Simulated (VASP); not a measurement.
Output of a VASP run:

File OSZICAR:
```
       N       E                     dE             d eps       ncg     rms          rms(c)
DAV:   1     0.884302901531E+02    0.88430E+02   -0.71961E+03   544   0.909E+02
DAV:   2    -0.146671412802E+01   -0.89897E+02   -0.86241E+02   635   0.251E+02
DAV:   3    -0.492172899627E+01   -0.34550E+01   -0.34455E+01   615   0.500E+01
DAV:   4    -0.494802570094E+01   -0.26297E-01   -0.26293E-01   590   0.452E+00
DAV:   5    -0.494840789656E+01   -0.38220E-03   -0.38219E-03   605   0.533E-01    0.111E+01
DAV:   6    -0.450658947667E+01    0.44182E+00   -0.93078E-01   770   0.150E+01    0.835E+00
DAV:   7    -0.449824381108E+01    0.83457E-02   -0.19721E-01   535   0.367E+00    0.368E+00
DAV:   8    -0.449615130022E+01    0.20925E-02   -0.23512E-02   565   0.229E+00    0.320E-01
DAV:   9    -0.449578622648E+01    0.36507E-03   -0.35480E-03   610   0.103E+00    0.119E-01
DAV:  10    -0.449578707817E+01   -0.85170E-06   -0.29671E-04   550   0.247E-01    0.664E-02
DAV:  11    -0.449579245353E+01   -0.53754E-05   -0.28645E-05   590   0.448E-02    0.692E-02
DAV:  12    -0.449579456535E+01   -0.21118E-05   -0.10706E-05   530   0.287E-02    0.483E-02
DAV:  13    -0.449581654289E+01   -0.21978E-04   -0.32767E-05   530   0.559E-02    0.946E-02
DAV:  14    -0.449581314995E+01    0.33929E-05   -0.23433E-06   580   0.119E-02    0.572E-02
DAV:  15    -0.449581076462E+01    0.23853E-05   -0.36574E-06   540   0.120E-02    0.105E-02
DAV:  16    -0.449581057765E+01    0.18697E-06   -0.16854E-06   426   0.860E-03
   1 F= -.44958106E+01 E0= -.44956981E+01  d E =-.449581E+01
       N       E                     dE             d eps       ncg     rms          rms(c)
DAV:   1    -0.595042522380E+01   -0.14546E+01   -0.31060E+01   530   0.740E+01    0.124E+01
DAV:   2    -0.472316217552E+01    0.12273E+01   -0.27269E+00   545   0.244E+01    0.454E+00
DAV:   3    -0.456352577535E+01    0.15964E+00   -0.34201E-01   555   0.678E+00    0.437E+00
DAV:   4    -0.453655747963E+01    0.26968E-01   -0.38093E-02   530   0.172E+00    0.118E+00
DAV:   5    -0.453447799890E+01    0.20795E-02   -0.49770E-03   615   0.959E-01    0.130E-01
DAV:   6    -0.453461662716E+01   -0.13863E-03   -0.87958E-04   530   0.305E-01    0.131E-01
DAV:   7    -0.453465273731E+01   -0.36110E-04   -0.33547E-05   575   0.479E-02    0.268E-02
DAV:   8    -0.453465389523E+01   -0.11579E-05   -0.18511E-05   570   0.605E-02    0.452E-03
DAV:   9    -0.453465453079E+01   -0.63556E-06   -0.72342E-07   418   0.699E-03
   2 F= -.45346545E+01 E0= -.45345421E+01  d E =-.388440E-01
       N       E                     dE             d eps       ncg     rms          rms(c)
DAV:   1    -0.467023600219E+01   -0.13558E+00   -0.26601E+00   530   0.208E+01    0.265E+00
DAV:   2    -0.455422028361E+01    0.11602E+00   -0.27845E-01   560   0.838E+00    0.927E-01
DAV:   3    -0.454227740860E+01    0.11943E-01   -0.40283E-02   535   0.218E+00    0.898E-01
DAV:   4    -0.454155123566E+01    0.72617E-03   -0.24430E-03   535   0.585E-01    0.125E-01
DAV:   5    -0.454142738141E+01    0.12385E-03   -0.76324E-04   625   0.440E-01    0.919E-02
DAV:   6    -0.454143891419E+01   -0.11533E-04   -0.87622E-05   565   0.119E-01    0.274E-02
DAV:   7    -0.454144031189E+01   -0.13977E-05   -0.75327E-07   458   0.104E-02    0.211E-02
DAV:   8    -0.454144331508E+01   -0.30032E-05   -0.30705E-06   550   0.192E-02    0.336E-03
DAV:   9    -0.454144337306E+01   -0.57975E-07   -0.11939E-07   275   0.355E-03
   3 F= -.45414434E+01 E0= -.45413309E+01  d E =-.456328E-01
```

### OUTCAR
```
------------------------ aborting loop because EDIFF is reached ----------------------------------------
  FORCE on cell =-STRESS in cart. coord.  units (eV):
  Direction    XX          YY          ZZ          XY          YZ          ZX
  --------------------------------------------------------------------------------------
  Total        0.0022830      0.0022830      0.0022830      0.0000000     -0.0000000      0.0000000
  in kB        0.0682065      0.0682065      0.0682065      0.0000000     -0.0000000      0.0000000
  external PRESSURE =       0.0682065 kB  Pullay stress =       0.0000000 kB
  volume of cell :       53.63
      direct lattice vectors                 reciprocal lattice vectors
    -0.000000000  2.993110665  2.993110665    -0.167050288  0.167050288  0.167050288
     2.993110665  0.000000000  2.993110665     0.167050288 -0.167050288  0.167050288
     2.993110665  2.993110665  0.000000000     0.167050288  0.167050288 -0.167050288
  FREE ENERGIE OF THE ION-ELECTRON SYSTEM (eV)
  ---------------------------------------------------
  free  energy   TOTEN  =        -4.5414433731 eV

  energy  without entropy=       -4.5412184996  energy(sigma->0) =       -4.54133094

 reached required accuracy - stopping structural energy minimisation
```
(Selected blocks of OUTCAR.)

POSCAR:
```
HgS
1
    0.0000000000     2.9250000000     2.9250000000
    2.9250000000     0.0000000000     2.9250000000
    2.9250000000     2.9250000000     0.0000000000
Hg S
1 1
Direct
  0.0000000000   0.0000000000   0.0000000000
  0.2500000000   0.2500000000   0.2500000000
```

### Question
Write an INCAR and KPOINTS that could have produced this output.

### Answer
This is not unique; one that fits is the input of the run itself, PBE GGA, plane waves, VASP's PBE PAW potentials (set 64).

**KPOINTS**
```
Automatic mesh
0
Gamma
7 7 7
0 0 0
```

### INCAR
```
SYSTEM = HgS
PREC = Accurate
ENCUT = 350
EDIFF = 1E-6
NELM = 100
ALGO = Normal
LREAL = .FALSE.
LASPH = .TRUE.
ISMEAR = 0
SIGMA = 0.05
GGA = PE
LMAXMIX = 6
LWAVE = .FALSE.
LCHARG = .FALSE.
IBRION = 2
ISIF = 3
NSW = 60
EDIFFG = -0.01
```

POTCAR, in this order: Hg S (PBE.64 set). Program: vasp_std.

Energy and stress use the plane-wave basis of the starting cell.

The compound is HgS in the zinc blende structure, metacinnabar; cinnabar is the stable form. This run relaxes it. Symmetry was kept, so distortions that lower it aren't found.
